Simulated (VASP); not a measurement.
VASP runs on Ba₂ZrO₄ (space group I4/mmm) share one base input (PBEsol GGA, plane waves, VASP's PBE PAW potentials (set 64)) and change the settings named in each case.

POSCAR:
```
Ba2ZrO4
13.556640
 -0.1550362037   0.1550362037   0.5000000000
  0.1550362037  -0.1550362037   0.5000000000
  0.1550362037   0.1550362037  -0.5000000000
Ba Zr O
2 1 4
Cartesian
  0.0000000000  -0.0000000000   0.6471700000
 -0.0000000000   0.0000000000   0.3528300000
  0.0000000000   0.0000000000   0.0000000000
  0.0000000000  -0.0000000000   0.8436200000
  0.0000000000  -0.0000000000   0.1563800000
  0.0000000000   0.1550362037   0.0000000000
  0.1550362037   0.0000000000   0.0000000000
```

KPOINTS:
```
K-points
0
G
 6 6 6
0 0 0
```

INCAR:
```
! general
SYSTEM  = Ba2ZrO4
PREC    = Accurate
ENCUT   = 400
LREAL   = F   ! projection in real space or not
LASPH   = T

! electronic loop
EDIFF   = 1E-6   ! SCF stop (eV)
NELM    = 100
ALGO    = Normal   ! blocked Davidson
LMAXMIX = 4   ! l cut-off of mixed one-centre charges

! smearing
ISMEAR  = 0
SIGMA   = 0.01   ! width (eV)

! functional
GGA     = PS   ! PBEsol

! ions
ISIF    = 2   ! forces and stress, cell fixed

! output
LWAVE   = F
LCHARG  = F
```

POTCAR, in this order: Ba_sv Zr_sv O (PBE.64 set). Program: vasp_std.

| change | E(σ→0) (eV/atom) | pressure (GPa) |
|---|---|---|
| base run | -8.0343 | -5.73 |
| GGA removed, POTCAR Ba_sv Zr_sv O (LDA.64 set) | -8.4298 | -8.65 |
| GGA_COMPAT = .FALSE., LNONCOLLINEAR = .TRUE., LSORBIT = .TRUE., MAGMOM = 0.0 0.0 0.0 0.0 0.0 0.0 0.0 0.0 0.0 0.0 0.0 0.0 0.0 0.0 0.0 0.0 0.0 0.0 0.0 0.0 0.0, program vasp_ncl | -8.0995 | -5.74 |
| KPOINTS 3×3×3 Γ-centred mesh | -8.0280 | -5.67 |
| LDAU = .TRUE., LDAUJ = 0 0 0, LDAUL = -1 2 -1, LDAUTYPE = 2, LDAUU = 0 1.0 0 | -7.9477 | -5.11 |
 Energies of different potentials or functionals have different zeros.  Unless said otherwise, spin-orbit coupling is left out, though it shifts the bands of the heavy elements here. At 400 eV the pressure can carry a Pulay error.

Left out are runs that ran out of time, are held back, or changed the cell or the kind of run, fixed moments of cells without a moment, rows past the twelfth, gaps on odd meshes, pressures of charged cells and columns that move by less than the noise.

The structure comes from a computed database's Ba2ZrO4 entry (I4/mmm); how it stands against other phases isn't given here. The cell was not relaxed at this level.
